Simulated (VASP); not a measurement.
All values below come from optB86b-vdW, VASP's PBE PAW potentials (set 64) (plane waves; VASP 6.6.1).

The input files of a VASP run:

**KPOINTS**
```
Automatic
0
G
 8 8 8
0 0 0
```

**INCAR**
```
AGGAC=0.0
ALGO=Normal
EDIFF=1E-7
ENCUT=520
GGA=MK
ISIF=2
ISMEAR=-5
LASPH=.TRUE.
LCHARG=.TRUE.
LMAXMIX=4
LORBIT=11
LREAL=.FALSE.
LUSE_VDW=.TRUE.
LWAVE=.FALSE.
NEDOS=601
NELM=100
PARAM1=0.1234
PARAM2=1.0
PREC=Accurate
SYSTEM=SrTe
```

File POSCAR:
```
SrTe
1
    0.0000000000     3.3264399195     3.3264399195
    3.3264399195    -0.0000000000     3.3264399195
    3.3264399195     3.3264399195     0.0000000000
Sr Te
1 1
Direct
  0.0000000000   1.0000000000   0.0000000000
  0.5000000000   0.5000000000   0.5000000000
```

POTCAR, in this order: Sr_sv Te (PBE.64 set). Program: vasp_std.

Output of the run:

File OUTCAR:
```
 ion  position               nearest neighbor table
   1  0.000  0.000  0.000-   2 3.33   2 3.33   2 3.33   2 3.33   2 3.33   2 3.33
   2  0.500  0.500  0.500-   1 3.33   1 3.33   1 3.33   1 3.33   1 3.33   1 3.33
  LATTYP: Found a face centered cubic cell.
 ALAT       =     6.6528798390
 Subroutine PRICEL returns:
 Original cell was already a primitive cell.
 Subroutine GETGRP returns: Found 48 space group operations
The static configuration has the point symmetry O_h .
The dynamic configuration has the point symmetry O_h .
 Subroutine INISYM returns: Found 48 space group operations
 Subroutine IBZKPT returns following result:
 Found     29 irreducible k-points:

 Following reciprocal coordinates:
            Coordinates               Weight
  0.000000  0.000000  0.000000      1.000000
  0.125000  0.000000  0.000000      8.000000
  0.250000  0.000000  0.000000      8.000000
  0.375000  0.000000  0.000000      8.000000
  0.500000  0.000000  0.000000      4.000000
  0.125000  0.125000  0.000000      6.000000
  0.250000  0.125000  0.000000     24.000000
  0.375000  0.125000  0.000000     24.000000
  0.500000  0.125000  0.000000     24.000000
 -0.375000  0.125000  0.000000     24.000000
 -0.250000  0.125000  0.000000     24.000000
 -0.125000  0.125000  0.000000     12.000000
  0.250000  0.250000  0.000000      6.000000
  0.375000  0.250000  0.000000     24.000000
  0.500000  0.250000  0.000000     24.000000
 -0.375000  0.250000  0.000000     24.000000
 -0.250000  0.250000  0.000000     12.000000
  0.375000  0.375000  0.000000      6.000000
  0.500000  0.375000  0.000000     24.000000
 -0.375000  0.375000  0.000000     12.000000
  0.500000  0.500000  0.000000      3.000000
  0.375000  0.250000  0.125000     24.000000
  0.500000  0.250000  0.125000     48.000000
 -0.375000  0.250000  0.125000     24.000000
  0.500000  0.375000  0.125000     24.000000
 -0.375000  0.375000  0.125000     48.000000
 -0.250000  0.375000  0.125000     24.000000
 -0.375000  0.500000  0.125000     12.000000
 -0.250000  0.500000  0.250000      6.000000
   k-points           NKPTS =     29   k-points in BZ     NKDIM =     29   number of bands    NBANDS=     12
   number of dos      NEDOS =    601   number of ions     NIONS =      2
   total plane-waves  NPLWV =  46656
   dimension x,y,z NGX =    36 NGY =   36 NGZ =   36
   dimension x,y,z NGXF=    72 NGYF=   72 NGZF=   72
   ions per type =               1   1
   PREC   = accura    normal or accurate (medium, high low for compatibility)
   ISTART =      0    job   : 0-new  1-cont  2-samecut
   ICHARG =      2    charge: 1-file 2-atom 10-const
   ISPIN  =      1    spin polarized calculation?
   LNONCOLLINEAR =      F non collinear calculations
   LSORBIT =      F    spin-orbit coupling
   INIWAV =      1    electr: 0-lowe 1-rand  2-diag
   ENCUT  =  520.0 eV  38.22 Ry    6.18 a.u.   8.75  8.75  8.75*2*pi/ulx,y,z
   NELM   =    100;   NELMIN=  2; NELMDL= -5     # of ELM steps
   EDIFF  = 0.1E-06   stopping-criterion for ELM
   LREAL  =      F    real-space projection
   NLSPLINE    = F    spline interpolate recip. space projectors
   LMAXMIX     =    4 max onsite mixed and CHGCAR
   VOSKOWN=      0    Vosko Wilk Nusair interpolation
   EDIFFG = 0.1E-05   stopping-criterion for IOM
   NSW    =      0    number of steps for IOM
   NBLOCK =      1;   KBLOCK =      1    inner block; outer block
   IBRION =     -1    ionic relax: 0-MD 1-quasi-New 2-CG
   NFREE  =      0    steps in history (QN), initial steepest desc. (CG)
   ISIF   =      2    stress and relaxation
   ISYM   =      2    0-nonsym 1-usesym 2-fastsym
   TEIN   =    0.0    initial temperature
   TEBEG  =    0.0;   TEEND  =   0.0 temperature during run
   SMASS  =  -3.00    Nose mass-parameter (am)
...
```

File OSZICAR:
```
       N       E                     dE             d eps       ncg     rms          rms(c)
DAV:   1     0.780763893501E+02    0.78076E+02   -0.69481E+03   696   0.115E+03
DAV:   2     0.315146155666E+00   -0.77761E+02   -0.72455E+02   824   0.207E+02
DAV:   3    -0.419798550917E+01   -0.45131E+01   -0.44842E+01   976   0.455E+01
DAV:   4    -0.443524865968E+01   -0.23726E+00   -0.23703E+00  1076   0.930E+00
DAV:   5    -0.443803954165E+01   -0.27909E-02   -0.27907E-02   928   0.110E+00    0.157E+01
DAV:   6    -0.432693465049E+01    0.11110E+00   -0.22206E-01   876   0.263E+00    0.947E+00
DAV:   7    -0.433113612021E+01   -0.42015E-02   -0.24125E-01   976   0.313E+00    0.924E-01
DAV:   8    -0.432994688306E+01    0.11892E-02   -0.29528E-02   840   0.868E-01    0.272E-01
DAV:   9    -0.433026603977E+01   -0.31916E-03   -0.10518E-03   884   0.252E-01    0.758E-02
DAV:  10    -0.433044658068E+01   -0.18054E-03   -0.15301E-04   828   0.890E-02    0.206E-02
DAV:  11    -0.433047755619E+01   -0.30976E-04   -0.36711E-05   896   0.441E-02    0.249E-02
DAV:  12    -0.433047827176E+01   -0.71557E-06   -0.20210E-06   972   0.737E-03    0.559E-03
DAV:  13    -0.433047841687E+01   -0.14510E-06   -0.52938E-07   888   0.409E-03    0.138E-03
DAV:  14    -0.433047839717E+01    0.19694E-07   -0.34988E-08   580   0.121E-03
   1 F= -.43304784E+01 E0= -.43304784E+01  d E =0.000000E+00
```

File OUTCAR:
```
------------------------ aborting loop because EDIFF is reached ----------------------------------------
  FORCE on cell =-STRESS in cart. coord.  units (eV):
  Direction    XX          YY          ZZ          XY          YZ          ZX
  --------------------------------------------------------------------------------------
  Total        0.0032807      0.0032807      0.0032807      0.0000000      0.0000000      0.0000000
  in kB        0.0714025      0.0714025      0.0714025      0.0000000      0.0000000      0.0000000
  external PRESSURE =       0.0714025 kB  Pullay stress =       0.0000000 kB
  volume of cell :       73.62
      direct lattice vectors                 reciprocal lattice vectors
     0.000000000  3.326439919  3.326439919    -0.150310846  0.150310846  0.150310846
     3.326439919  0.000000000  3.326439919     0.150310846 -0.150310846  0.150310846
     3.326439919  3.326439919  0.000000000     0.150310846  0.150310846 -0.150310846
 POSITION                                       TOTAL-FORCE (eV/Angst)
 -----------------------------------------------------------------------------------
      0.00000      0.00000      0.00000         0.000000      0.000000      0.000000
      3.32644      3.32644      3.32644        -0.000000     -0.000000     -0.000000
 -----------------------------------------------------------------------------------
    total drift:                                0.000000      0.000000      0.000000
  FREE ENERGIE OF THE ION-ELECTRON SYSTEM (eV)
  ---------------------------------------------------
  free  energy   TOTEN  =        -4.3304783972 eV

  energy  without entropy=       -4.3304783972  energy(sigma->0) =       -4.33047840

 total charge

# of ion       s       p       d       tot
------------------------------------------
    1        2.008   5.749   0.192   7.950
    2        1.337   2.149   0.004   3.490
--------------------------------------------------
tot          3.345   7.899   0.196  11.440
```
(Selected blocks of OUTCAR.)

**OUTCAR**
```
 val. band max:        2.8058270725   @ k =   0.0000   0.0000   0.0000

 cond. band min:       4.4923287833   @ k =   0.5000   0.5000   0.0000


 Fermi energy:         2.8340407786

 k-point     1 :       0.0000    0.0000    0.0000
  band No.  band energies     occupation
      1     -31.8567      2.00000
      2     -13.8523      2.00000
      3     -13.8523      2.00000
      4     -13.8523      2.00000
      5      -7.1973      2.00000
      6       2.8058      2.00000
      7       2.8058      2.00000
      8       2.8058      2.00000
      9       5.6735      0.00000
     10       6.0639      0.00000
     11       6.0639      0.00000
     12       6.0639      0.00000

 k-point     2 :       0.1250    0.0000    0.0000
  band No.  band energies     occupation
      1     -31.8561      2.00000
      2     -13.8720      2.00000
      3     -13.8532      2.00000
      4     -13.8532      2.00000
      5      -7.1111      2.00000
      6       2.1309      2.00000
      7       2.5781      2.00000
      8       2.5781      2.00000
      9       5.9387      0.00000
     10       6.2740      0.00000
     11       6.2740      0.00000
     12       6.5956      0.00000

 k-point     3 :       0.2500    0.0000    0.0000
  band No.  band energies     occupation
      1     -31.8545      2.00000
      2     -13.9185      2.00000
      3     -13.8552      2.00000
      4     -13.8552      2.00000
      5      -6.8927      2.00000
      6       1.0577      2.00000
      7       2.1471      2.00000
      8       2.1471      2.00000
      9       6.0329      0.00000
     10       6.8052      0.00000
     11       6.8052      0.00000
     12       7.9876      0.00000

 k-point     4 :       0.3750    0.0000    0.0000
  band No.  band energies     occupation
      1     -31.8530      2.00000
      2     -13.9637      2.00000
      3     -13.8572      2.00000
      4     -13.8572      2.00000
      5      -6.6568      2.00000
      6       0.2523      2.00000
...
```

Unless said otherwise, spin-orbit coupling is left out, though it shifts the bands of the heavy elements here.

The compound is SrTe in the rock salt structure. It was relaxed first.
